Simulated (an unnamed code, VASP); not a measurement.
## ZrSe2 in two plane-wave programs

Wanted: the spread between two codes on one cell, functional and k mesh. Of the first pair: The structure shown is the start of the unnamed-code relaxation below; VASP solves that cell, so the two are compared at the walk's first step.

Method: plane waves, with VASP 6.6.1 beside it; PBE with D3(BJ), in the unnamed code.

## 1. Starting point

It takes space group P-3m1 (No. 164, trigonal). Conventional cell: a = 3.670 Å, b = 3.670 Å, c = 6.140 Å, α = 90.00°, β = 90.00°, γ = 120.00°. Nearest to Se lie 3 Zr at 2.64 Å. Nearest to Zr lie 6 Se at 2.64 Å. Farther neighbours and most contacts between anions are not listed.

## 2. The unnamed code: relaxation, PBE with D3(BJ)

The unnamed code runs on its default PAW (the set named soft_2) files.

The two programs are compared at the cell with which this relaxation starts, whose forces are those of its first step.

The input, input.yaml:

```yaml
crystal:
  lattice:
    - [3.67, 0.0, 0.0]
    - [-1.835, 3.1783132319, 0.0]
    - [0.0, 0.0, 6.14]
  atoms:
    - { symbol: Se, position: [0.3333333333, 0.6666666667, 0.0] }
    - { symbol: Zr, position: [0.0, 0.0, 0.2573289902] }
    - { symbol: Se, position: [0.6666666667, 0.3333333333, 0.5146579805] }
kpoints:
  mp_grid: { grid: [8, 8, 4] }
scf:
  occupations: { method: fixed }
  max_iter: 120
hamiltonian:
  xc: pbe
  dispersion: d3bj
output: {}
relax:
  f_tol: 0.01
  max_steps: 40
  cell: { fix: [a, b, angles] }
```

The run is started by

```
$ dft run input.yaml --threads 4 --pin off --max-ram 10240MiB --backend cpu --events-out ev --progress --plain --runs-dir out
```

Numbers of over 12 decimals in the logs are rounded to 6 here.

What it wrote:

```text
Engine: dft, aarch64-unknown-linux-gnu
Pseudopotentials: kind: paw
Pseudopotential: Se, paw, valence charge 16, recommended cutoff 420 eV (normal), Se.paw
Pseudopotential: Zr, paw, valence charge 12, recommended cutoff 420 eV (normal), Zr.paw
Functional definition: PBE
  parameter kappa = 0.804
  parameter beta = 0.066725
  exchange = pbe_x(kappa = kappa, mu = beta*pi^2/3)
  correlation = pbe_c(beta = beta)
Crystal: 3 atoms, lattice volume = 71.619 Å³
Basis set: ecut = 420 eV, 1377 PW (Γ), exchange–correlation on 50×50×90 points (8 copies of the dense FFT grid, shifted against one another)
Bands: 27, of which v1, the nominal top of the filled ones, is band 22 counted from 1 (21 counted from 0)
Symmetry: 12 space group operations
Space group: P-3m1 (ITA 164), of the structure as read, at distance tolerance 4.2e-5 Å
k-points: 35 of 256
Non-local potential: Se, projectors of the file, l = 0: 2, l = 1: 2, l = 2: 3, l = 3: 1
Non-local potential: Zr, projectors of the file, l = 0: 3, l = 1: 2, l = 2: 2, l = 3: 2
PAW form: soft (Blöchl's): semilocal exchange-correlation on the pseudo side does not see the compensation charge
PAW one-centre angular grid: Se, 590 points (default); XC on 64 Gauss nodes
PAW one-centre angular grid: Zr, 590 points (default); XC on 64 Gauss nodes
Initial density: superposition of atomic densities (neutral atoms: chi_scale 0, normalization atom), corrected by the library's trained network
Initial wavefunctions: pseudopotential atomic-orbital guess
Functional: x = pbe(κ = 0.804, μ = 0.219515), c = pbe(β = 0.066725)
SCF iter   1: F=—  HF=-15127.161472 eV  |F-HF|=—  |Δ(HF+E_count)|=         —  Δρ=1.41e-3  dr2=2.04e-3  ethr=1.77e-3  ⟨swp⟩=4.2  Hψ=3431  notcnv=0  defer=64
preconditioner: auto → Resta (q_TF=auto, 2.516 Å⁻¹)  ε∞=5.5  [insulator: Δε(μ)=0.016 eV  Ē_g=8.229 eV  n_scr=22 (ndim 8)  ℏωp=17.6 eV  f_vac=0.041  ε∞_Penn≈5.5]
SCF iter   2: F=—  HF=-15127.161231 eV  |F-HF|=—  |Δ(HF+E_count)|=   2.41e-4  Δρ=7.08e-4  dr2=2.12e-4  ethr=4.63e-6  ⟨swp⟩=2.0  Hψ=2018  notcnv=0  defer=105
SCF iter   3: F=—  HF=-15127.161379 eV  |F-HF|=—  |Δ(HF+E_count)|=   1.48e-4  Δρ=3.16e-4  dr2=5.31e-5  ethr=4.81e-7  ⟨swp⟩=2.9  Hψ=1632  notcnv=0  defer=79
SCF iter   4: F=—  HF=-15127.161422 eV  |F-HF|=—  |Δ(HF+E_count)|=   4.29e-5  Δρ=7.06e-5  dr2=3.53e-6  ethr=1.21e-7  ⟨swp⟩=2.0  Hψ=1190  notcnv=0  defer=41
SCF iter   5: F=—  HF=-15127.161424 eV  |F-HF|=—  |Δ(HF+E_count)|=   2.35e-6  Δρ=2.21e-5  dr2=3.75e-7  ethr=8.02e-9  ⟨swp⟩=2.0  Hψ=1645  notcnv=0  defer=46
SCF iter   6: F=-15127.161424 eV  HF=-15127.161424 eV  |F-HF|=4.15e-8  |Δ(HF+E_count)|=   2.51e-7  Δρ=6.71e-6  dr2=2.55e-8  ethr=2.27e-10  ⟨swp⟩=4.5  Hψ=3418  notcnv=0
SCF 1 converged in 6 iterations: F = -15127.161424 eV  dr2 = 2.55e-8
  greatest PAW one-centre occupation: 1.000 electrons in one spin orbital (limit 2), on the Se atom at site 2 (counted from 0), in its partial waves of l = 2
relax step   1: F+E_penalty+E_count = -15127.16142433 eV  Δ(F+E_penalty+E_count) = +0.000e0 eV  max|allowed force component| = 5.820e-1 eV/Å  Δτ_max = 0.0000 Å  P = +4.112 GPa  Ω = 71.619 Å³  fix = [a, b, alpha, beta, gamma]  reactions: a +4.651, b +4.651 GPa  (6 SCF iters, dr2 threshold 1.00e-7 eV, accepted)
[...]
relax step   3: F+E_penalty+E_count = -15127.19113053 eV  Δ(F+E_penalty+E_count) = -2.971e-2 eV  max|allowed force component| = 3.031e-2 eV/Å  Δτ_max = 0.0633 Å  P = +1.598 GPa  Ω = 71.034 Å³  energy of the carried Pulay correction = +6.952e-5 eV  fix = [a, b, alpha, beta, gamma]  reactions: a +2.553, b +2.553 GPa  (10 SCF iters, accepted)
[...]
relax step   4: F+E_penalty+E_count = -15127.19129769 eV  Δ(F+E_penalty+E_count) = -1.672e-4 eV  max|allowed force component| = 1.146e-3 eV/Å  Δτ_max = 0.0008 Å  P = +1.785 GPa  Ω = 70.862 Å³  energy of the carried Pulay correction = +9.004e-5 eV  fix = [a, b, alpha, beta, gamma]  reactions: a +2.680, b +2.680 GPa  (5 SCF iters, dr2 threshold 2.44e-7 eV, accepted)
[...]
relax step   5: F+E_penalty+E_count = -15127.19121519 eV  Δ(F+E_penalty+E_count) = +8.250e-5 eV  max|allowed force component| = 1.018e-3 eV/Å  Δτ_max = 0.0000 Å  P = +1.784 GPa  Ω = 70.862 Å³  fix = [a, b, alpha, beta, gamma]  reactions: a +2.679, b +2.679 GPa  stress off target by 6.14e-3 GPa on what of the cell is left free  SCF on the basis re-selected at this cell (its energy is not comparable with the rows above)  (6 SCF iters)
basis re-selected at this cell: Δ(F+E_penalty+E_count) = +8.250e-5 eV, ΔP = -0.001 GPa vs the last step (what re-selecting the basis moved, of the pressure what is left beyond the Pulay correction that the steps carried, after the strain that the cell walked since its last selection, with what the two solves' SCF thresholds leave and, on support functions, any second-order correction that the steps lacked; it is no m [...]
SCF converged after 6 iterations
Free energy (F): -15127.191215 eV
Harris-Foulkes:  -15127.191215 eV  (|F-HF|=1.09e-11)
Internal energy: -15127.191215 eV  (E = F + TS)
E sigma→0 (E₀):  -15127.191215 eV
Fermi energy:    10.199159 eV
--- Per-component energies (eV) ---
  E_band       = -842.893927
  E_kinetic    = 572.685151
  E_local      = -5501.827731  (includes V_loc(G=0)·N_el)
  E_nonlocal   = -1113.901269
  E_hartree    = 2615.279733
  E_xc         = -372.209146
  E_vxc        = -390.057581  (∫ρ·V_xc dr)
  E_paw        = -6775.330111  (= ΣΔE_a)
  E_vpaw       = 359.649228  (= ΣTr[D̂ρ^β])
  E_aug_tail   = -0.001153  (compensation charges beyond the density's cutoff)
  E_ewald      = -4550.632252
  E_disp       = -1.254439  (pairwise vdW)
  E_smearing   = -0.000000  (= −TS)
  E_closure    = 0.000000  (closes the sum)
  Σ components = -15127.191215   (vs F -15127.191215, Δ=0.00e0)
--- Forces (eV/Å), atoms counted from 1 ---
  atom   1  Se     0.00000000     0.00000000     0.00101803
  atom   2  Zr     0.00000000    -0.00000000     0.00000000
  atom   3  Se    -0.00000000    -0.00000000    -0.00101803
  max |Σ_I F_I| component: 9.25e-18 eV/Å
--- Stress (GPa, compression-positive) ---
        2.678891       0.000000       0.000000
        0.000000       2.678891       0.000000
        0.000000       0.000000      -0.006137
  P = ⅓ Tr σ = 1.7839 GPa (17.839 kbar)
--- Band table (eV; the first three rows and the last of 35) ---
  k-point 0: bands = [... 18 lower, 7.5386, 10.1205, 10.1992, 10.1992, 11.1914, 11.1914, 11.2538, 14.1727, ... 1 higher]
  k-point 1: bands = [... 18 lower, 7.5778, 8.8200, 10.0565, 10.0565, 11.1722, 11.1722, 11.7560, 14.4506, ... 1 higher]
  k-point 2: bands = [... 18 lower, 7.6197, 7.6197, 9.9207, 9.9207, 11.1523, 11.1523, 11.9203, 14.7450, ... 1 higher]
  k-point 34: bands = [... 18 lower, 6.9930, 7.2486, 7.7633, 8.1618, 11.4794, 12.3980, 12.5612, 14.7113, ... 1 higher]
--- Relaxed structure (4 steps of the walk, 3 accepted, 1 SCFs on fresh bases) ---
  F+E_penalty+E_count = -15127.19121519 eV   max|allowed force component| = 1.018e-3 eV/Å   (the final SCF, on the basis selected at the relaxed cell)
  cell:  # Å, volume = 70.8617 Å³
    - [3.670000, 0, 0]
    - [-1.835000, 3.178313, 0]
    - [0, 0, 6.075031]
  atoms:
    - { symbol: Se, position: [0.333333, 0.666667, -0.010430] }
    - { symbol: Zr, position: [0, 0, 0.257329] }
    - { symbol: Se, position: [0.666667, 0.333333, 0.525088] }
```

Wall time 4.1 s (4 threads of Arm Neoverse V2, shared host); peak memory 0.43 GiB.

In the SCF lines HF is the Harris–Foulkes energy and dr2 the Hartree energy of the density residual, in eV; the loop may stop once dr2 is under the threshold and the program's other checks hold. Hψ counts applications of the Hamiltonian.

## 3. VASP: single point, PBE with D3(BJ), start cell, pair 1

The same cell, functional and mesh now go to VASP, with its own data sets.

Lines of VASP's logs that name or quote its potential files are left out.

The input, INCAR:

```
SYSTEM = ZrSe2
PREC = Accurate
ENCUT = 400
EDIFF = 1E-06
NELM = 120
ISMEAR = 0
SIGMA = 0.01
LREAL = .FALSE.
ALGO = Normal
GGA = PE
IVDW = 12
NBANDS = 18
LASPH = .TRUE.
LORBIT = 11
LWAVE = .FALSE.
LCHARG = .FALSE.
ISIF = 2
GGA_COMPAT = .FALSE.
```

The input, POSCAR:

```
ZrSe2
1.0
    3.6700000000      0.0000000000      0.0000000000
   -1.8350000000      3.1783130000      0.0000000000
    0.0000000000      0.0000000000      6.1400000000
Se Zr
2 1
Direct
    0.3333332809      0.6666665618      0.0000000000
    0.6666667191      0.3333334382      0.5146579805
    0.0000000000      0.0000000000      0.2573289902
```

The input, KPOINTS:

```
Automatic mesh
0
Gamma
8 8 4
0 0 0
```

Potentials, in the order of the species: Se and Zr_sv (PBE family, release 64).

The run is started by

```
$ mpirun -np 1 vasp_std
```

What it wrote:

```text
[banner, memory and clock lines left out]
running    1 mpi-ranks, on    1 nodes
 distrk:  each k-point on    1 cores,    1 groups
 distr:  one band on    1 cores,    1 groups

 POSCAR found type information on POSCAR SeZr
 POSCAR found :  2 types and       3 ions
 LDA part: xc-table for (Slater+PW92), standard interpolation
 POSCAR, INCAR and KPOINTS ok, starting setup
 FFT: planning ... GRIDC
 FFT: planning ... GRID_SOFT
 FFT: planning ... GRID
 WAVECAR not read
 entering main loop
       N       E                     dE             d eps       ncg     rms          rms(c)
DAV:   1     0.145316980641E+03    0.14532E+03   -0.10492E+04  1260   0.997E+02
DAV:   2    -0.104258404841E+02   -0.15574E+03   -0.15316E+03  1610   0.269E+02
DAV:   3    -0.205960185357E+02   -0.10170E+02   -0.10127E+02  2126   0.563E+01
DAV:   4    -0.208093999802E+02   -0.21338E+00   -0.21316E+00  1752   0.789E+00
DAV:   5    -0.208148808722E+02   -0.54809E-02   -0.54794E-02  1820   0.958E-01    0.148E+01
DAV:   6    -0.195129585388E+02    0.13019E+01   -0.47235E+00  1418   0.121E+01    0.613E+00
DAV:   7    -0.194441068786E+02    0.68852E-01   -0.45696E-01  1480   0.373E+00    0.284E+00
DAV:   8    -0.194456796188E+02   -0.15727E-02   -0.90796E-02  1668   0.178E+00    0.551E-01
DAV:   9    -0.194460667055E+02   -0.38709E-03   -0.15001E-02  1464   0.856E-01    0.236E-01
DAV:  10    -0.194461827399E+02   -0.11603E-03   -0.24771E-03  1916   0.302E-01    0.107E-01
DAV:  11    -0.194460957949E+02    0.86945E-04   -0.68833E-04  1508   0.142E-01    0.324E-02
DAV:  12    -0.194460904919E+02    0.53030E-05   -0.86433E-05  1486   0.549E-02    0.145E-02
DAV:  13    -0.194460936229E+02   -0.31310E-05   -0.12382E-05  1484   0.226E-02    0.611E-03
DAV:  14    -0.194460942524E+02   -0.62948E-06   -0.38183E-06  1450   0.980E-03
   1 F= -.20684496E+02 E0= -.20684443E+02  d E =-.106620E-03
```

(Part 1 of 2 ends here.)

[Lines on the potential files, build, host, timing and source positions are cut from VASP's logs without a mark.]

[Logs are printed without paths, hosts, clocks, repeated set-up lines and the standing remarks that a program may print on its own settings, such as how far it seeks lower states.]

[Hosts, paths, dates, database ids (printed as entryN), source tags and the programs' standing remarks are cut or masked in the printed files.]

[VASP runs that did not converge can be left out without a line of their own.]
